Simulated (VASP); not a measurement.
Level of theory: LDA (Ceperley-Alder, Perdew-Zunger), VASP's LDA PAW potentials (set 64) (plane waves; VASP 6.6.1).

VASP input:

File POSCAR:
```
SnO
1
    3.7661278890     0.0000000000     0.0000000000
    0.0000000000     3.7661278890     0.0000000000
    0.0000000000     0.0000000000     4.6345636234
Sn O
2 2
Direct
  0.5000000000   0.0000000000   0.7518196191
  0.0000000000   0.5000000000   0.2481803809
  0.5000000000   0.5000000000   0.0000000000
  0.0000000000   0.0000000000   0.0000000000
```

### KPOINTS
```
k-points along high-symmetry lines
10
Line-mode
Reciprocal
  0.000000   0.000000   0.000000 ! GAMMA
  0.000000   0.500000   0.000000 ! X

  0.000000   0.500000   0.000000 ! X
  0.500000   0.500000   0.000000 ! M

  0.500000   0.500000   0.000000 ! M
  0.000000   0.000000   0.000000 ! GAMMA

  0.000000   0.000000   0.000000 ! GAMMA
  0.000000   0.000000   0.500000 ! Z

  0.000000   0.000000   0.500000 ! Z
  0.000000   0.500000   0.500000 ! R

  0.000000   0.500000   0.500000 ! R
  0.500000   0.500000   0.500000 ! A

  0.500000   0.500000   0.500000 ! A
  0.000000   0.000000   0.500000 ! Z

  0.000000   0.500000   0.000000 ! X
  0.000000   0.500000   0.500000 ! R

  0.500000   0.500000   0.000000 ! M
  0.500000   0.500000   0.500000 ! A
```

**INCAR**
```
# general
SYSTEM  = SnO
PREC    = Accurate
ENCUT   = 520
LREAL   = .FALSE.
LASPH   = .TRUE.
ICHARG  = 11

# electronic loop
EDIFF   = 1E-7
NELM    = 100
ALGO    = Normal
LMAXMIX = 4

# smearing
ISMEAR  = 0
SIGMA   = 0.05

# output
LWAVE   = .FALSE.
LCHARG  = .FALSE.
LORBIT  = 11
```

POTCAR, in this order: Sn_d O (LDA.64 set). Program: vasp_std. Read from the step before: CHGCAR.

The run wrote:

OSZICAR:
```
       N       E                     dE             d eps       ncg     rms          rms(c)
DAV:   1     0.384245048639E+03    0.38425E+03   -0.20818E+04  4432   0.263E+03
DAV:   2     0.270323107944E+02   -0.35721E+03   -0.35103E+03  4600   0.589E+02
DAV:   3    -0.232202181281E+02   -0.50253E+02   -0.49456E+02  5200   0.189E+02
DAV:   4    -0.251845439406E+02   -0.19643E+01   -0.19607E+01  4896   0.404E+01
DAV:   5    -0.252386911198E+02   -0.54147E-01   -0.54113E-01  5544   0.688E+00
DAV:   6    -0.252406672546E+02   -0.19761E-02   -0.19761E-02  5712   0.111E+00
DAV:   7    -0.252407469599E+02   -0.79705E-04   -0.79705E-04  6224   0.181E-01
DAV:   8    -0.252407478329E+02   -0.87291E-06   -0.87412E-06  5784   0.190E-02
DAV:   9    -0.252407478426E+02   -0.97480E-08   -0.96222E-08  3872   0.255E-03
   1 F= -.25240748E+02 E0= -.25239871E+02  d E =-.175406E-02
```

### OUTCAR
```
 val. band max:        7.5555371242   @ k =   0.4444   0.4444   0.0000

 cond. band min:       7.5794900189   @ k =   0.4444   0.5000   0.0000



 k-point     1 :       0.0000    0.0000    0.0000
  band No.  band energies     occupation
      1     -14.3571      2.00000
      2     -13.8966      2.00000
      3     -13.8966      2.00000
      4     -13.8777      2.00000
      5     -13.8339      2.00000
      6     -13.8298      2.00000
      7     -13.7589      2.00000
      8     -13.7551      2.00000
      9     -13.7370      2.00000
     10     -13.7370      2.00000
     11     -12.6345      2.00000
     12      -9.6599      2.00000
     13      -0.1770      2.00000
     14       0.5862      2.00000
     15       1.0907      2.00000
     16       1.0907      2.00000
     17       4.0273      2.00000
     18       4.3574      2.00000
     19       4.3574      2.00000
     20       7.6660      0.00662
     21       9.9833      0.00000
     22      12.1200      0.00000
     23      12.1200      0.00000
     24      12.3995      0.00000

 k-point     2 :       0.0000    0.0556    0.0000
  band No.  band energies     occupation
      1     -14.3552      2.00000
      2     -13.8960      2.00000
      3     -13.8955      2.00000
      4     -13.8768      2.00000
      5     -13.8324      2.00000
      6     -13.8300      2.00000
      7     -13.7748      2.00000
      8     -13.7561      2.00000
      9     -13.7380      2.00000
     10     -13.7363      2.00000
     11     -12.6020      2.00000
     12      -9.6773      2.00000
     13      -0.1978      2.00000
     14       0.5973      2.00000
     15       1.1120      2.00000
     16       1.1122      2.00000
     17       3.9766      2.00000
     18       4.3206      2.00000
     19       4.3277      2.00000
     20       7.6762      0.00266
     21      10.0805      0.00000
     22      11.7239      0.00000
     23      12.1406      0.00000
     24      12.5730      0.00000

...
```

The density is held fixed in this step, so its total energy and stress have no physical meaning. Unless said otherwise, spin-orbit coupling is left out, though it shifts the bands of the heavy elements here.

The bands overlap in this run, so LDA gives a metal with no gap, though real SnO is a semiconductor: band 20, the last one that the 40 electrons would fill, is nearly empty at Γ. The "val. band max" and "cond. band min" lines are only the highest filled and lowest empty levels on the path, and their difference isn't a band gap.

The compound is SnO in the litharge structure. It was relaxed first, which changed the volume by -6 %.
